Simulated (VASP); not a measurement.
Calculation: PBEsol GGA, VASP's PBE PAW potentials (set 64) (plane waves; VASP).

Input for VASP

### POSCAR
```
ScCl3
1
    3.2043600000     1.8500380000     6.0836900000
   -3.2043600000     1.8500380000     6.0836900000
    0.0000000000    -3.7000760000     6.0836900000
Sc Cl
2 6
Direct
  0.3333200000   0.3333200000   0.3333200000
  0.6666800000   0.6666800000   0.6666800000
  0.7181500000   0.4370200000   0.0774500000
  0.2818500000   0.5629800000   0.9225500000
  0.0774500000   0.7181500000   0.4370200000
  0.9225500000   0.2818500000   0.5629800000
  0.4370200000   0.0774500000   0.7181500000
  0.5629800000   0.9225500000   0.2818500000
```

**INCAR**
```
SYSTEM  =  ScCl3
NSW  =  50   # most ionic steps
LREAL  =  .FALSE.
IBRION  =  2   # conjugate gradients
EDIFFG  =  -0.01   # ionic stop
PREC  =  Accurate
ISIF  =  3   # ions, shape and volume
NELM  =  100
ALGO  =  Normal   # blocked Davidson
LWAVE  =  .FALSE.
LMAXMIX  =  4   # l cut-off of mixed one-centre charges
ISMEAR  =  -1
GGA  =  PS   # PBEsol
ENCUT  =  300   # plane-wave cut-off (eV)
LASPH  =  .TRUE.
LCHARG  =  .FALSE.
SIGMA  =  0.02
EDIFF  =  1E-6   # SCF stop (eV)
```

### KPOINTS
```
kpoints
0
gamma
  4 4 4
```

POTCAR, in this order: Sc_sv Cl (PBE.64 set). Program: vasp_std.

What VASP printed:

File OUTCAR:
```
 ion  position               nearest neighbor table
   1  0.333  0.333  0.333-   4 2.50   6 2.50   8 2.50   3 2.50   7 2.50   5 2.50
   2  0.667  0.667  0.667-   3 2.50   5 2.50   7 2.50   4 2.50   8 2.50   6 2.50
   3  0.718  0.437  0.077-   2 2.50   1 2.50
   4  0.282  0.563  0.923-   1 2.50   2 2.50
   5  0.077  0.718  0.437-   2 2.50   1 2.50
   6  0.923  0.282  0.563-   1 2.50   2 2.50
   7  0.437  0.077  0.718-   2 2.50   1 2.50
   8  0.563  0.923  0.282-   1 2.50   2 2.50
  LATTYP: Found a trigonal (rhomboedric) cell.
 ALAT       =     7.1205229883
 COS(alpha) =     0.5949684877
 Subroutine PRICEL returns:
 Original cell was already a primitive cell.
 Subroutine GETGRP returns: Found  6 space group operations
The static configuration has the point symmetry S_6 .
The dynamic configuration has the point symmetry S_6 .
 Subroutine INISYM returns: Found  6 space group operations
 Subroutine IBZKPT returns following result:
 Found     14 irreducible k-points:

 Following reciprocal coordinates:
            Coordinates               Weight
  0.000000  0.000000  0.000000      1.000000
  0.250000  0.000000 -0.000000      6.000000
  0.500000  0.000000 -0.000000      3.000000
  0.250000  0.250000 -0.000000      6.000000
  0.500000  0.250000 -0.000000      6.000000
  0.500000  0.000000 -0.250000      6.000000
 -0.250000  0.250000  0.000000      6.000000
  0.500000  0.500000 -0.000000      3.000000
  0.250000  0.250000  0.250000      2.000000
  0.500000  0.250000  0.250000      6.000000
 -0.250000  0.250000  0.250000      6.000000
  0.500000  0.500000  0.250000      6.000000
 -0.250000  0.500000  0.250000      6.000000
  0.500000  0.500000  0.500000      1.000000
   k-points           NKPTS =     14   k-points in BZ     NKDIM =     14   number of bands    NBANDS=     38
   number of dos      NEDOS =    301   number of ions     NIONS =      8
   total plane-waves  NPLWV =  64000
...
```

**OSZICAR**
```
...
DAV:  11    -0.421726526620E+02   -0.14335E-03   -0.33602E-03  1720   0.402E-01    0.156E-01
DAV:  12    -0.421726991573E+02   -0.46495E-04   -0.52253E-04  1552   0.123E-01    0.802E-02
DAV:  13    -0.421726634463E+02    0.35711E-04   -0.26661E-04  1604   0.139E-01    0.227E-02
DAV:  14    -0.421726761157E+02   -0.12669E-04   -0.40670E-05  1616   0.413E-02    0.308E-02
DAV:  15    -0.421726753048E+02    0.81090E-06   -0.22873E-06   814   0.138E-02
   1 F= -.42172675E+02 E0= -.42172675E+02  d E =-.421727E+02
       N       E                     dE             d eps       ncg     rms          rms(c)
DAV:   1    -0.427310435774E+02   -0.55837E+00   -0.16649E+01  1472   0.307E+01    0.575E+00
DAV:   2    -0.422863605787E+02    0.44468E+00   -0.10314E+00  1572   0.710E+00    0.192E+00
DAV:   3    -0.421961963852E+02    0.90164E-01   -0.27726E-01  1484   0.308E+00    0.989E-01
DAV:   4    -0.421935368382E+02    0.26595E-02   -0.10300E-02  1600   0.944E-01    0.450E-01
DAV:   5    -0.421932720492E+02    0.26479E-03   -0.18192E-03  1374   0.246E-01    0.169E-01
DAV:   6    -0.421933443415E+02   -0.72292E-04   -0.29617E-04  1662   0.130E-01    0.424E-02
DAV:   7    -0.421933576102E+02   -0.13269E-04   -0.27890E-05  1584   0.296E-02    0.200E-02
DAV:   8    -0.421933530250E+02    0.45852E-05   -0.33721E-06   944   0.102E-02    0.406E-03
DAV:   9    -0.421933530710E+02   -0.45944E-07   -0.23737E-07   532   0.470E-03
   2 F= -.42193353E+02 E0= -.42193353E+02  d E =-.206778E-01
       N       E                     dE             d eps       ncg     rms          rms(c)
DAV:   1    -0.422678419014E+02   -0.74489E-01   -0.20436E+00  1484   0.108E+01    0.194E+00
DAV:   2    -0.422137062039E+02    0.54136E-01   -0.12292E-01  1572   0.246E+00    0.666E-01
DAV:   3    -0.422025306998E+02    0.11176E-01   -0.37095E-02  1484   0.111E+00    0.333E-01
DAV:   4    -0.422022861012E+02    0.24460E-03   -0.96061E-04  1592   0.288E-01    0.165E-01
DAV:   5    -0.422022108244E+02    0.75277E-04   -0.21203E-04  1342   0.791E-02    0.620E-02
DAV:   6    -0.422021986952E+02    0.12129E-04   -0.39317E-05  1640   0.511E-02    0.150E-02
DAV:   7    -0.422021968426E+02    0.18526E-05   -0.25141E-06   706   0.947E-03    0.461E-03
DAV:   8    -0.422021979009E+02   -0.10582E-05   -0.44206E-07   532   0.722E-03    0.734E-04
DAV:   9    -0.422021978899E+02    0.10942E-07   -0.16072E-07   532   0.418E-03
   3 F= -.42202198E+02 E0= -.42202198E+02  d E =-.295226E-01
       N       E                     dE             d eps       ncg     rms          rms(c)
DAV:   1    -0.422047479033E+02   -0.25500E-02   -0.17512E-01  1244   0.328E+00    0.278E-01
DAV:   2    -0.422043748583E+02    0.37304E-03   -0.18704E-02  1680   0.103E+00    0.147E-01
DAV:   3    -0.422038921024E+02    0.48276E-03   -0.83957E-04  1600   0.247E-01    0.907E-02
DAV:   4    -0.422038065914E+02    0.85511E-04   -0.23629E-04  1448   0.859E-02    0.444E-02
DAV:   5    -0.422038028068E+02    0.37846E-05   -0.26185E-05  1752   0.376E-02    0.197E-02
DAV:   6    -0.422038054691E+02   -0.26623E-05   -0.37236E-06  1102   0.123E-02    0.378E-03
DAV:   7    -0.422038061814E+02   -0.71231E-06   -0.40818E-07   532   0.621E-03
   4 F= -.42203806E+02 E0= -.42203806E+02  d E =-.160829E-02
       N       E                     dE             d eps       ncg     rms          rms(c)
DAV:   1    -0.422095257647E+02   -0.57203E-02   -0.80121E-01  1244   0.703E+00    0.597E-01
DAV:   2    -0.422078229470E+02    0.17028E-02   -0.85713E-02  1680   0.221E+00    0.314E-01
DAV:   3    -0.422056113624E+02    0.22116E-02   -0.38599E-03  1600   0.534E-01    0.195E-01
DAV:   4    -0.422052104116E+02    0.40095E-03   -0.10826E-03  1408   0.185E-01    0.952E-02
DAV:   5    -0.422051833989E+02    0.27013E-04   -0.13001E-04  1768   0.844E-02    0.428E-02
DAV:   6    -0.422051888448E+02   -0.54459E-05   -0.19245E-05  1288   0.271E-02    0.777E-03
DAV:   7    -0.422051908202E+02   -0.19754E-05   -0.17510E-06   730   0.118E-02    0.344E-03
DAV:   8    -0.422051914573E+02   -0.63709E-06   -0.10315E-06   556   0.965E-03
   5 F= -.42205191E+02 E0= -.42205191E+02  d E =-.299357E-02
       N       E                     dE             d eps       ncg     rms          rms(c)
DAV:   1    -0.422062862982E+02   -0.10955E-02   -0.72722E-02  1428   0.193E+00    0.225E-01
DAV:   2    -0.422057571850E+02    0.52911E-03   -0.50341E-03  1412   0.520E-01    0.880E-02
DAV:   3    -0.422055478882E+02    0.20930E-03   -0.43353E-04  1596   0.139E-01    0.525E-02
DAV:   4    -0.422055257236E+02    0.22165E-04   -0.10254E-04  1600   0.566E-02    0.251E-02
DAV:   5    -0.422055305846E+02   -0.48609E-05   -0.68721E-06  1144   0.174E-02    0.584E-03
DAV:   6    -0.422055303806E+02    0.20403E-06   -0.14327E-06   622   0.101E-02
   6 F= -.42205530E+02 E0= -.42205530E+02  d E =-.338923E-03
       N       E                     dE             d eps       ncg     rms          rms(c)
DAV:   1    -0.422131977285E+02   -0.76671E-02   -0.65657E-01  1436   0.581E+00    0.679E-01
DAV:   2    -0.422084127180E+02    0.47850E-02   -0.45019E-02  1412   0.155E+00    0.264E-01
DAV:   3    -0.422065359299E+02    0.18768E-02   -0.39217E-03  1600   0.419E-01    0.158E-01
DAV:   4    -0.422063184056E+02    0.21752E-03   -0.92118E-04  1584   0.169E-01    0.746E-02
DAV:   5    -0.422063363246E+02   -0.17919E-04   -0.66413E-05  1488   0.539E-02    0.181E-02
DAV:   6    -0.422063348784E+02    0.14462E-05   -0.14411E-05  1360   0.235E-02    0.766E-03
DAV:   7    -0.422063363332E+02   -0.14548E-05   -0.90851E-07   604   0.922E-03    0.215E-03
DAV:   8    -0.422063364699E+02   -0.13666E-06   -0.34768E-07   532   0.653E-03
   7 F= -.42206336E+02 E0= -.42206336E+02  d E =-.114501E-02
       N       E                     dE             d eps       ncg     rms          rms(c)
DAV:   1    -0.422347188821E+02   -0.28383E-01   -0.26436E+00  1436   0.117E+01    0.137E+00
DAV:   2    -0.422153635326E+02    0.19355E-01   -0.18139E-01  1404   0.309E+00    0.532E-01
DAV:   3    -0.422077821519E+02    0.75814E-02   -0.16193E-02  1622   0.861E-01    0.317E-01
DAV:   4    -0.422069154305E+02    0.86672E-03   -0.36345E-03  1576   0.336E-01    0.148E-01
DAV:   5    -0.422069555251E+02   -0.40095E-04   -0.25961E-04  1552   0.108E-01    0.366E-02
DAV:   6    -0.422069508907E+02    0.46343E-05   -0.57609E-05  1576   0.422E-02    0.155E-02
DAV:   7    -0.422069552074E+02   -0.43167E-05   -0.42037E-06  1112   0.162E-02    0.449E-03
DAV:   8    -0.422069557778E+02   -0.57031E-06   -0.99176E-07   568   0.642E-03
   8 F= -.42206956E+02 E0= -.42206956E+02  d E =-.176432E-02
       N       E                     dE             d eps       ncg     rms          rms(c)
DAV:   1    -0.422070722119E+02   -0.11700E-03   -0.28148E-02  1064   0.105E+00    0.120E-01
DAV:   2    -0.422072027026E+02   -0.13049E-03   -0.21018E-03  1518   0.394E-01    0.511E-02
DAV:   3    -0.422071678334E+02    0.34869E-04   -0.42945E-05  1680   0.564E-02    0.389E-02
DAV:   4    -0.422071525850E+02    0.15248E-04   -0.43050E-05  1320   0.350E-02    0.139E-02
DAV:   5    -0.422071525592E+02    0.25822E-07   -0.68394E-06  1318   0.180E-02
   9 F= -.42207153E+02 E0= -.42207153E+02  d E =-.196781E-03
       N       E                     dE             d eps       ncg     rms          rms(c)
DAV:   1    -0.422068866170E+02    0.26597E-03   -0.15211E-01  1064   0.244E+00    0.280E-01
DAV:   2    -0.422075882688E+02   -0.70165E-03   -0.11310E-02  1518   0.921E-01    0.119E-01
DAV:   3    -0.422074012106E+02    0.18706E-03   -0.23134E-04  1704   0.129E-01    0.901E-02
DAV:   4    -0.422073210691E+02    0.80142E-04   -0.23198E-04  1424   0.813E-02    0.317E-02
DAV:   5    -0.422073208416E+02    0.22745E-06   -0.35732E-05  1624   0.395E-02    0.133E-02
DAV:   6    -0.422073205259E+02    0.31574E-06   -0.11268E-06   624   0.106E-02
  10 F= -.42207321E+02 E0= -.42207321E+02  d E =-.364748E-03
```

### OUTCAR
```
------------------------ aborting loop because EDIFF is reached ----------------------------------------
  FORCE on cell =-STRESS in cart. coord.  units (eV):
  Direction    XX          YY          ZZ          XY          YZ          ZX
  --------------------------------------------------------------------------------------
  Total        0.0192670      0.0192670     -0.0103108     -0.0000000      0.0000000     -0.0000000
  in kB        0.1492249      0.1492249     -0.0798582     -0.0000001      0.0000000     -0.0000000
  external PRESSURE =       0.0728639 kB  Pullay stress =       0.0000000 kB
  volume of cell :      206.86
      direct lattice vectors                 reciprocal lattice vectors
     3.160611739  1.824779942  5.977925584     0.158197223  0.091335215  0.055760703
    -3.160611746  1.824779930  5.977925584    -0.158197223  0.091335214  0.055760703
     0.000000007 -3.649559873  5.977925584     0.000000000 -0.182670429  0.055760703
 POSITION                                       TOTAL-FORCE (eV/Angst)
 -----------------------------------------------------------------------------------
      0.00000      0.00000      5.97882         0.000000      0.000000      0.000212
      0.00000      0.00000     11.95495        -0.000000     -0.000000     -0.000212
      0.89123      1.82582      7.39146        -0.005193      0.000515     -0.001127
     -0.89123     -1.82582     10.54232         0.005193     -0.000515      0.001127
     -2.02682     -0.14109      7.39146         0.002150     -0.004754     -0.001127
      2.02682      0.14109     10.54232        -0.002150      0.004754      0.001127
      1.13560     -1.68474      7.39146         0.003042      0.004239     -0.001127
     -1.13560      1.68474     10.54232        -0.003042     -0.004239      0.001127
 -----------------------------------------------------------------------------------
    total drift:                               -0.000000     -0.000000      0.000000
  FREE ENERGIE OF THE ION-ELECTRON SYSTEM (eV)
  ---------------------------------------------------
  free  energy   TOTEN  =       -42.2073205259 eV

  energy  without entropy=      -42.2073205259  energy(sigma->0) =      -42.20732053

 reached required accuracy - stopping structural energy minimisation
```
(Selected blocks of OUTCAR.)

File CONTCAR:
```
ScCl3
   1.00000000000000
     3.1606117390289969    1.8247799424578157    5.9779255836892338
    -3.1606117461951260    1.8247799300457153    5.9779255836892338
     0.0000000071661292   -3.6495598725035308    5.9779255836892338
  Sc              Cl
     2     6
Direct
     0.3333833272809863    0.3333833272809863    0.3333833272809863
     0.6666166727190137    0.6666166727190137    0.6666166727190137
     0.7199042376930836    0.4379255150998323    0.0786285838264673
     0.2800957623069164    0.5620744849001679    0.9213714161735327
     0.0786285838261948    0.7199042376928146    0.4379255151003736
     0.9213714161738052    0.2800957623071855    0.5620744848996262
     0.4379255151001047    0.0786285838267363    0.7199042376925421
     0.5620744848998953    0.9213714161732636    0.2800957623074579
```

At this cut-off the stress carries a Pulay error, which pulls relaxed volumes low. Energy and stress use the plane-wave basis of the starting cell.

The structure comes from a computed database's ScCl3 entry (R-3); how it stands against other phases isn't given here. This run relaxes it. Symmetry was kept, so distortions that lower it aren't found. The run is one of a series of settings (EDIFFG = -0.01, IBRION = 2, ISIF = 3, NSW = 50 against the base run), some of them coarse on purpose.
